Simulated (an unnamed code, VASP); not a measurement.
# TiS2 in two plane-wave programs, part 2 of 3

Aim: how closely do two programs agree when they are given the same cell, functional and k mesh? The cell is taken from a series of runs on this material, whose earlier steps may have relaxed, scaled, displaced or heated it; both programs get it as it stands.

VASP 6.6.1 and the unnamed code.

So far: The starting structure; the unnamed code: zone-centre phonons, LDA, pair 1.

### Step 3. VASP: zone-centre phonons, LDA, pair 1

Level of this step: LDA, no spin polarisation; plane waves and PAW (Ti_sv, S) (VASP).

The same cell, functional (in two slightly different forms), mesh and smearing now go to VASP, with its own data sets.

Lines of VASP's logs that name or quote its potential files are left out.

File INCAR:

```
SYSTEM = TiS2
PREC = Accurate
ENCUT = 500
EDIFF = 1E-08
NELM = 120
ISMEAR = 1
SIGMA = 0.2
LREAL = .FALSE.
ALGO = Normal
GGA = PW92
NBANDS = 18
LASPH = .TRUE.
LORBIT = 11
LWAVE = .FALSE.
LCHARG = .FALSE.
ISIF = 2
IBRION = 8
GGA_COMPAT = .FALSE.
NELMDL = -8
KPAR = 2
```

File POSCAR:

```
TiS2
1.0
    3.2204966814      0.0000000000      0.0000000000
   -1.6102483407      2.8752906586      0.0000000000
    0.0000000000      0.0000000000     29.5040000000
Ti S
1 2
Direct
    0.0000000000      0.0000000000      0.3389370933
    0.3309948373      0.6619896746      0.3876856763
    0.6690051627      0.3380103254      0.2901885103
```

File KPOINTS:

```
Automatic mesh
0
Gamma
15 15 1
0 0 0
```

PAW data sets: Ti_sv and S (LDA family, release 64).

Started as:

```console
$ mpirun -np 2 vasp_std
```

Numbers of over 12 decimals in the logs are rounded to 6 here.

Output:

```text
[banner, memory and clock lines left out]
running    2 mpi-ranks, on    1 nodes
 distrk:  each k-point on    1 cores,    2 groups
 distr:  one band on    1 cores,    1 groups

 POSCAR found type information on POSCAR TiS
 POSCAR found :  2 types and       3 ions
|                                                                             |
|               ----> ADVICE to this user running VASP <----                  |
|                                                                             |
|     You enforced a specific xc type in the INCAR file but a different       |
|     [... a line on the potential file left out ...]
|     I HOPE YOU KNOW WHAT YOU ARE DOING!                                     |
|                                                                             |

 LDA part: xc-table for (Slater(with rela. corr.)+PW92), standard interpolation
 POSCAR, INCAR and KPOINTS ok, starting setup
 FFT: planning ... GRIDC
 FFT: planning ... GRID_SOFT
 FFT: planning ... GRID
 WAVECAR not read
 entering main loop
       N       E                     dE             d eps       ncg     rms          rms(c)
DAV:   1     0.175304525070E+03    0.17530E+03   -0.10770E+04  2824   0.993E+02
DAV:   2     0.130314345617E+01   -0.17400E+03   -0.16960E+03  3082   0.245E+02
DAV:   3    -0.239159788163E+02   -0.25219E+02   -0.25066E+02  3874   0.871E+01
DAV:   4    -0.250522766400E+02   -0.11363E+01   -0.11344E+01  3244   0.180E+01
DAV:   5    -0.251279994352E+02   -0.75723E-01   -0.75708E-01  3574   0.371E+00
DAV:   6    -0.251290079462E+02   -0.10085E-02   -0.10085E-02  3358   0.486E-01
DAV:   7    -0.251290384774E+02   -0.30531E-04   -0.30531E-04  3568   0.758E-02
DAV:   8    -0.251290387807E+02   -0.30332E-06   -0.30381E-06  3374   0.847E-03    0.154E+01
DAV:   9    -0.228073063785E+02    0.23217E+01   -0.26964E+01  2918   0.456E+01    0.103E+01
DAV:  10    -0.222207136823E+02    0.58659E+00   -0.16128E+01  3058   0.322E+01    0.633E+00
DAV:  11    -0.218648980759E+02    0.35582E+00   -0.36007E+00  2650   0.161E+01    0.238E+00
DAV:  12    -0.218167771458E+02    0.48121E-01   -0.25282E-01  2752   0.444E+00    0.881E-01
DAV:  13    -0.218099521143E+02    0.68250E-02   -0.25592E-02  2988   0.125E+00    0.500E-01
DAV:  14    -0.218107131594E+02   -0.76105E-03   -0.67201E-03  2780   0.576E-01    0.380E-01
[...]
DAV:  25    -0.218096095017E+02   -0.84264E-05   -0.32013E-07  2646   0.162E-03    0.849E-04
DAV:  26    -0.218096134712E+02   -0.39694E-05   -0.12580E-07  2794   0.138E-03    0.736E-04
DAV:  27    -0.218096142382E+02   -0.76707E-06   -0.98790E-09  2454   0.534E-04    0.418E-04
DAV:  28    -0.218096150192E+02   -0.78097E-06   -0.89388E-09  2178   0.437E-04    0.274E-04
DAV:  29    -0.218096151622E+02   -0.14296E-06   -0.68388E-09  2008   0.627E-04    0.824E-05
DAV:  30    -0.218096152286E+02   -0.66418E-07   -0.63377E-10  1656   0.278E-04    0.974E-05
DAV:  31    -0.218096152764E+02   -0.47796E-07   -0.11628E-10  1762   0.112E-04    0.445E-05
DAV:  32    -0.218096152816E+02   -0.51923E-08    0.15582E-10  1512   0.546E-05
   1 F= -.21809615E+02 E0= -.21809878E+02  d E =0.787167E-03
 Linear response reoptimize wavefunctions to high precision
DAV:   1    -0.218096152846E+02   -0.30595E-08    0.18149E-10  1652   0.400E-05
DAV:   2    -0.218096152846E+02   -0.54570E-11    0.20821E-10  1528   0.175E-05
 Linear response DOF=           6
 Linear response progress:
  Degree of freedom:   1/  6
       N       E                     dE             d eps       ncg     rms          rms(c)
RMM:   1    -0.682229977254E+00   -0.68223E+00    0.15024E+01  2325   0.126E+02
RMM:   2    -0.655578346086E+00    0.26652E-01   -0.27853E-01  3943   0.443E+00    0.248E-01
RMM:   3    -0.653631722247E+00    0.19466E-02   -0.23971E-02  4600   0.101E+00    0.126E-01
RMM:   4    -0.653766299184E+00   -0.13458E-03   -0.15034E-02  5341   0.492E-01    0.326E-02
[...]
RMM:  22    -0.663257982127E+00   -0.16903E-06   -0.19048E-06  6006   0.133E-03    0.734E-05
RMM:  23    -0.663258028808E+00   -0.46681E-07   -0.12508E-06  5264   0.124E-03    0.769E-05
RMM:  24    -0.663258076798E+00   -0.47990E-07   -0.13416E-06  5994   0.115E-03    0.867E-05
RMM:  25    -0.663258119392E+00   -0.42594E-07   -0.11080E-06  5576   0.108E-03    0.963E-05
RMM:  26    -0.663258143962E+00   -0.24570E-07   -0.10003E-06  5136   0.102E-03    0.992E-05
RMM:  27    -0.663258064487E+00    0.79476E-07   -0.92531E-07  6210   0.966E-04    0.916E-05
 first order change of Fermi-energy   0.46651E-02
 force on displaced ion       1 direction 2 :  -0.000  -3.247   0.707
 Linear response progress:
  Degree of freedom:   3/  6
       N       E                     dE             d eps       ncg     rms          rms(c)
RMM:   1    -0.820934636030E+00   -0.82093E+00    0.19644E+01  2312   0.129E+02
RMM:   2    -0.793129500128E+00    0.27805E-01   -0.26558E-01  3838   0.414E+00    0.269E-01
RMM:   3    -0.789096306669E+00    0.40332E-02   -0.28008E-02  4586   0.105E+00    0.147E-01
RMM:   4    -0.789021812533E+00    0.74494E-04   -0.17578E-02  5214   0.525E-01    0.897E-02
RMM:   5    -0.789875531940E+00   -0.85372E-03   -0.20044E-03  5728   0.208E-01    0.575E-02
RMM:   6    -0.791068526826E+00   -0.11930E-02   -0.45263E-04  5073   0.102E-01    0.135E-02
[...]
RMM:  28    -0.791083060872E+00    0.12062E-06   -0.69057E-07  5559   0.657E-04    0.915E-05
RMM:  29    -0.791082943950E+00    0.11692E-06   -0.56305E-07  5964   0.603E-04    0.724E-05
RMM:  30    -0.791082927063E+00    0.16887E-07   -0.51287E-07  5493   0.542E-04    0.691E-05
RMM:  31    -0.791082902661E+00    0.24402E-07   -0.15548E-06  5469   0.491E-04    0.673E-05
RMM:  32    -0.791082904258E+00   -0.15964E-08   -0.19330E-06  5916   0.442E-04    0.800E-05
 first order change of Fermi-energy  -0.95952E-03
 force on displaced ion       1 direction 3 :  -0.000   0.715 -16.159
 Linear response progress:
  Degree of freedom:   4/  6
       N       E                     dE             d eps       ncg     rms          rms(c)
RMM:   1    -0.110723167042E+00   -0.11072E+00   -0.16988E-01  9991   0.199E+00
RMM:   2    -0.941733602993E-01    0.16550E-01   -0.11374E-02  8004   0.649E-01    0.113E-01
RMM:   3    -0.947362024869E-01   -0.56284E-03   -0.13315E-03  8807   0.211E-01    0.534E-02
RMM:   4    -0.951661154879E-01   -0.42991E-03   -0.54981E-04  9747   0.993E-02    0.202E-02
RMM:   5    -0.953130629608E-01   -0.14695E-03   -0.12133E-04 10295   0.455E-02    0.988E-03
RMM:   6    -0.952961659763E-01    0.16897E-04   -0.26918E-05  9674   0.231E-02    0.680E-03
RMM:   7    -0.952946092762E-01    0.15567E-05   -0.87842E-06  9588   0.125E-02    0.209E-03
RMM:   8    -0.953037552026E-01   -0.91459E-05   -0.13039E-05 10744   0.574E-03    0.955E-04
RMM:   9    -0.953048871631E-01   -0.11320E-05    0.93873E-07 10655   0.280E-03    0.431E-04
RMM:  10    -0.953053391795E-01   -0.45202E-06   -0.73169E-06 10883   0.148E-03    0.124E-04
RMM:  11    -0.953046205627E-01    0.71862E-06    0.10243E-06 10813   0.825E-04    0.697E-05
RMM:  12    -0.953047499678E-01   -0.12941E-06   -0.41133E-06 10929   0.468E-04    0.480E-05
RMM:  13    -0.953046206023E-01    0.12937E-06    0.29020E-07 11054   0.269E-04    0.174E-05
RMM:  14    -0.953046574019E-01   -0.36800E-07   -0.12864E-06 10971   0.160E-04    0.871E-06
RMM:  15    -0.953046951860E-01   -0.37784E-07    0.65188E-08 11031   0.987E-05    0.516E-06
RMM:  16    -0.953047015957E-01   -0.64097E-08   -0.29415E-07 10924   0.637E-05    0.169E-06
RMM:  17    -0.953047098406E-01   -0.82449E-08    0.22165E-08 10895   0.449E-05    0.910E-07
 first order change of Fermi-energy  -0.20988E-02
 force on displaced ion       2 direction 1 :  -4.223   0.000  -0.002
 Linear response progress:
  Degree of freedom:   5/  6
       N       E                     dE             d eps       ncg     rms          rms(c)
RMM:   1    -0.112221174056E+00   -0.11222E+00   -0.17027E-01  5688   0.200E+00
RMM:   2    -0.954426458183E-01    0.16779E-01   -0.11549E-02  4560   0.645E-01    0.115E-01
RMM:   3    -0.959950011533E-01   -0.55236E-03   -0.13117E-03  4941   0.210E-01    0.543E-02
RMM:   4    -0.964241590021E-01   -0.42916E-03   -0.56471E-04  5344   0.104E-01    0.234E-02
RMM:   5    -0.965412233042E-01   -0.11706E-03   -0.12348E-04  5299   0.592E-02    0.189E-02
RMM:   6    -0.965761184291E-01   -0.34895E-04   -0.29628E-05  5228   0.326E-02    0.698E-03
RMM:   7    -0.965565621848E-01    0.19556E-04   -0.10084E-05  5927   0.160E-02    0.249E-03
RMM:   8    -0.965630498382E-01   -0.64877E-05   -0.36835E-05  6105   0.713E-03    0.775E-04
RMM:   9    -0.965664736380E-01   -0.34238E-05    0.56451E-06  6079   0.344E-03    0.526E-04
RMM:  10    -0.965676002948E-01   -0.11267E-05   -0.10443E-05  6150   0.184E-03    0.243E-04
RMM:  11    -0.965665928614E-01    0.10074E-05    0.26096E-06  6150   0.104E-03    0.106E-04
RMM:  12    -0.965667539372E-01   -0.16108E-06   -0.67174E-06  6249   0.599E-04    0.707E-05
RMM:  13    -0.965666816604E-01    0.72277E-07    0.46663E-07  6254   0.344E-04    0.271E-05
RMM:  14    -0.965667083676E-01   -0.26707E-07   -0.18223E-06  6240   0.205E-04    0.776E-06
RMM:  15    -0.965667292296E-01   -0.20862E-07   -0.63875E-08  6250   0.123E-04    0.703E-06
RMM:  16    -0.965667444266E-01   -0.15197E-07   -0.48323E-07  6234   0.813E-05    0.301E-06
RMM:  17    -0.965667733069E-01   -0.28880E-07    0.36753E-08  5984   0.600E-05    0.553E-06
RMM:  18    -0.965667573161E-01    0.15991E-07   -0.16086E-07  6193   0.453E-05    0.296E-06
RMM:  19    -0.965667567825E-01    0.53362E-09   -0.25707E-08  6056   0.371E-05    0.109E-06
 first order change of Fermi-energy   0.45800E-01
 force on displaced ion       2 direction 2 :   0.000  -4.322   0.296
 Linear response progress:
  Degree of freedom:   6/  6
       N       E                     dE             d eps       ncg     rms          rms(c)
RMM:   1    -0.172123161819E+00   -0.17212E+00   -0.17578E-01  5709   0.214E+00
RMM:   2    -0.152388290025E+00    0.19735E-01   -0.12701E-02  4701   0.655E-01    0.194E-01
RMM:   3    -0.152751032426E+00   -0.36274E-03   -0.15591E-03  4425   0.279E-01    0.143E-01
RMM:   4    -0.152866243855E+00   -0.11521E-03   -0.80468E-04  4632   0.219E-01    0.755E-02
RMM:   5    -0.152975369082E+00   -0.10913E-03   -0.31081E-04  4809   0.111E-01    0.277E-02
RMM:   6    -0.153009543510E+00   -0.34174E-04   -0.12179E-04  5600   0.563E-02    0.187E-02
RMM:   7    -0.152976344215E+00    0.33199E-04   -0.24659E-05  5732   0.290E-02    0.969E-03
RMM:   8    -0.152967190250E+00    0.91540E-05   -0.54702E-06  5457   0.154E-02    0.343E-03
RMM:   9    -0.152977770445E+00   -0.10580E-04   -0.85190E-06  5891   0.790E-03    0.216E-03
RMM:  10    -0.152974078148E+00    0.36923E-05    0.41851E-06  5774   0.437E-03    0.531E-04
RMM:  11    -0.152972471650E+00    0.16065E-05   -0.92799E-06  6024   0.234E-03    0.307E-04
RMM:  12    -0.152971400296E+00    0.10714E-05   -0.18642E-06  5970   0.117E-03    0.974E-05
RMM:  13    -0.152970776644E+00    0.62365E-06   -0.34325E-06  5490   0.814E-04    0.241E-04
RMM:  14    -0.152970587441E+00    0.18920E-06   -0.11788E-06  5882   0.478E-04    0.492E-05
RMM:  15    -0.152970309211E+00    0.27823E-06   -0.74400E-07  5413   0.324E-04    0.925E-05
RMM:  16    -0.152970157048E+00    0.15216E-06   -0.29714E-07  5854   0.218E-04    0.162E-05
RMM:  17    -0.152970126900E+00    0.30149E-07   -0.27143E-07  6062   0.135E-04    0.316E-05
RMM:  18    -0.152970121941E+00    0.49590E-08   -0.29737E-07  5773   0.931E-05    0.151E-05
RMM:  19    -0.152970109116E+00    0.12824E-07   -0.11753E-07  5588   0.718E-05    0.161E-05
RMM:  20    -0.152970115463E+00   -0.63463E-08   -0.93090E-08  5423   0.629E-05    0.283E-06
 first order change of Fermi-energy  -0.32887E+00
 force on displaced ion       2 direction 3 :   0.000   0.316 -10.755
 Linear response finished
```

Parts of OUTCAR (step 3):

```text
ion  position               nearest neighbor table
   1  0.000  0.000  0.339-   3 2.37   3 2.37   2 2.37   2 2.37   3 2.39   2 2.39
   2  0.331  0.662  0.388-   1 2.37   1 2.37   1 2.39
   3  0.669  0.338  0.290-   1 2.37   1 2.37   1 2.39

  LATTYP: Found a base centered orthorhombic cell.
 ALAT       =     3.2204966814
 B/A-ratio  =     1.7856193892
 C/A-ratio  =     9.1613197959

 Subroutine GETGRP returns: Found  4 space group operations
 (whereof  2 operations were pure point group operations)

The static configuration has the point symmetry C_1h.
 The point group associated with its full space group is C_2h.

 Found     64 irreducible k-points:

   k-points           NKPTS =     64   k-points in BZ     NKDIM =     64   number of bands    NBANDS=     18

   dimension x,y,z NGX =    24 NGY =   24 NGZ =  216
   dimension x,y,z NGXF=    48 NGYF=   48 NGZF=  432

   ENCUT  =  500.0 eV  36.75 Ry    6.06 a.u.   5.87  6.01 53.79*2*pi/ulx,y,z

   NELECT =      24.0000    total number of electrons

 k-points in reciprocal lattice and weights: Automatic mesh
   0.00000000  0.00000000  0.00000000       0.004
   0.06666667  0.00000000  0.00000000       0.018
   0.13333333  0.00000000  0.00000000       0.018
   0.20000000  0.00000000  0.00000000       0.018
   0.26666667  0.00000000  0.00000000       0.018
   0.33333333  0.00000000  0.00000000       0.018
   0.40000000  0.00000000  0.00000000       0.018
   0.46666667  0.00000000  0.00000000       0.018
   0.00000000  0.06666667  0.00000000       0.009
[...]
0.00000000  0.46666667  0.00000000       0.009
   0.06666667  0.46666667  0.00000000       0.009

 average (electrostatic) potential at core
       1 -84.8503       2 -95.1458       3 -95.1458

  Total        1.4332633      0.2476283     -0.0147319      0.0000000     -0.0004238      0.0000000
  in kB        8.4052583      1.4521965     -0.0863938      0.0000000     -0.0024853      0.0000000
  external PRESSURE =       3.2570203 kB  Pullay stress =       0.0000000 kB

  energy-cutoff  :      500.00
  volume of cell :      273.20
      direct lattice vectors                 reciprocal lattice vectors
     3.220496681  0.000000000  0.000000000     0.310511110  0.173895463  0.000000000
    -1.610248341  2.875290659  0.000000000     0.000000000  0.347790926  0.000000000
     0.000000000  0.000000000 29.504000000     0.000000000  0.000000000  0.033893709

 POSITION                                       TOTAL-FORCE (eV/Angst)
 -----------------------------------------------------------------------------------
      0.00000      0.00000     10.00000         0.000000      0.000000      0.000000
     -0.00000      1.90341     11.43828         0.000000     -0.000299      0.004333
      1.61025      0.97188      8.56172         0.000000      0.000299     -0.004333
 -----------------------------------------------------------------------------------
    total drift:                                0.000000      0.000000      0.000006

 Eigenvectors and eigenvalues of the dynamical matrix
 ----------------------------------------------------

   1 f  =   12.021546 THz    75.533603 2PiTHz  400.995619 cm-1    49.717098 meV
             X         Y         Z           dx          dy          dz
      0.000000  0.000000 10.000000    -0.000000    0.041328   -0.755262
     -0.000000  1.903413 11.438278    -0.000000   -0.024976    0.461857
      1.610248  0.971878  8.561722     0.000000   -0.024976    0.461857

   2 f  =   10.115756 THz    63.559172 2PiTHz  337.425311 cm-1    41.835388 meV
             X         Y         Z           dx          dy          dz
      0.000000  0.000000 10.000000    -0.000000    0.000000   -0.000000
     -0.000000  1.903413 11.438278    -0.000000   -0.028953    0.706514
      1.610248  0.971878  8.561722     0.000000    0.028953   -0.706514

   3 f  =    7.370289 THz    46.308891 2PiTHz  245.846378 cm-1    30.481052 meV
             X         Y         Z           dx          dy          dz
      0.000000  0.000000 10.000000     0.000000   -0.000000   -0.000000
     -0.000000  1.903413 11.438278     0.707107   -0.000000   -0.000000
      1.610248  0.971878  8.561722    -0.707107    0.000000    0.000000

   4 f  =    7.304198 THz    45.893631 2PiTHz  243.641827 cm-1    30.207723 meV
             X         Y         Z           dx          dy          dz
      0.000000  0.000000 10.000000     0.000000   -0.000000    0.000000
     -0.000000  1.903413 11.438278    -0.000000   -0.706514   -0.028953
      1.610248  0.971878  8.561722     0.000000    0.706514    0.028953

   5 f  =    5.355079 THz    33.646951 2PiTHz  178.626194 cm-1    22.146815 meV
             X         Y         Z           dx          dy          dz
      0.000000  0.000000 10.000000     0.000000   -0.754558   -0.040754
     -0.000000  1.903413 11.438278    -0.000000    0.462432    0.025445
      1.610248  0.971878  8.561722     0.000000    0.462432    0.025445

   6 f  =    4.834430 THz    30.375618 2PiTHz  161.259217 cm-1    19.993586 meV
             X         Y         Z           dx          dy          dz
      0.000000  0.000000 10.000000     0.754855    0.000000    0.000000
     -0.000000  1.903413 11.438278    -0.463785    0.000000   -0.000000
      1.610248  0.971878  8.561722    -0.463785   -0.000000   -0.000000

   7 f/i=    0.003069 THz     0.019283 2PiTHz    0.102372 cm-1     0.012692 meV
             X         Y         Z           dx          dy          dz
      0.000000  0.000000 10.000000     0.000000   -0.352340    0.551044
     -0.000000  1.903413 11.438278     0.000000   -0.287980    0.450745
      1.610248  0.971878  8.561722     0.000000   -0.287980    0.450745

   8 f/i=    0.010311 THz     0.064786 2PiTHz    0.343938 cm-1     0.042643 meV
             X         Y         Z           dx          dy          dz
      0.000000  0.000000 10.000000     0.000000   -0.552079   -0.352518
     -0.000000  1.903413 11.438278     0.000000   -0.450111   -0.287871
      1.610248  0.971878  8.561722     0.000000   -0.450111   -0.287871

   9 f/i=    0.013378 THz     0.084058 2PiTHz    0.446249 cm-1     0.055328 meV
             X         Y         Z           dx          dy          dz
      0.000000  0.000000 10.000000     0.655891    0.000000    0.000000
     -0.000000  1.903413 11.438278     0.533763    0.000000    0.000000
      1.610248  0.971878  8.561722     0.533763    0.000000    0.000000

 ELASTIC MODULI CONTR FROM IONIC RELAXATION (kBar)
 Direction    XX          YY          ZZ          XY          YZ          ZX
 --------------------------------------------------------------------------------
 XX        -107.4745    -71.7581   -169.8244      0.0000     61.6570     -0.0000
 YY         -71.7581    -98.3452   -166.2192      0.0000    -45.8711     -0.0000
 ZZ        -169.8244   -166.2192   -323.6888      0.0000      6.2509     -0.0000
 XY           0.0000      0.0000      0.0000    -22.1893     -0.0000     57.2644
 YZ          61.6570    -45.8711      6.2509     -0.0000   -185.5801      0.0000
 ZX          -0.0000     -0.0000     -0.0000     57.2644      0.0000   -147.7834
 --------------------------------------------------------------------------------
```

### Step 4. Differences

Known differences besides the potentials themselves: the unnamed code cuts the interaction across the vacuum, VASP repeats the sheet without a dipole correction; the cutoff is 420 eV in the unnamed code and 500 eV in VASP; VASP's log shows a relativistic correction to its local exchange, the unnamed code's none. Total energies have different zeros and are not compared.

Both answers:

```csv
quantity,unnamed code,VASP,difference
optical mode 1 (cm⁻¹),161.7,161.3,+0.24 %
optical mode 2 (cm⁻¹),177.3,178.6,-0.73 %
optical mode 3 (cm⁻¹),244.2,243.6,+0.21 %
optical mode 4 (cm⁻¹),245.9,245.8,+0.01 %
optical mode 5 (cm⁻¹),337.6,337.4,+0.06 %
optical mode 6 (cm⁻¹),400.8,401.0,-0.06 %
```

Modes are paired by rising frequency, not by their patterns, so a pair may set unlike modes beside each other; they are those without the splitting of longitudinal modes. Where the cell holds vacuum, a pressure given here is an average over it and none of the material.

(Part 2 of 3 ends here.)

[Lines on the potential files, build, host, timing and source positions are cut from VASP's logs without a mark.]

[Logs are printed without paths, hosts, clocks, repeated set-up lines and the standing remarks that a program may print on its own settings, such as how far it seeks lower states.]

[Hosts, paths, dates, database ids (printed as entryN), source tags and the programs' standing remarks are cut or masked in the printed files.]

[VASP runs that did not converge can be left out without a line of their own.]
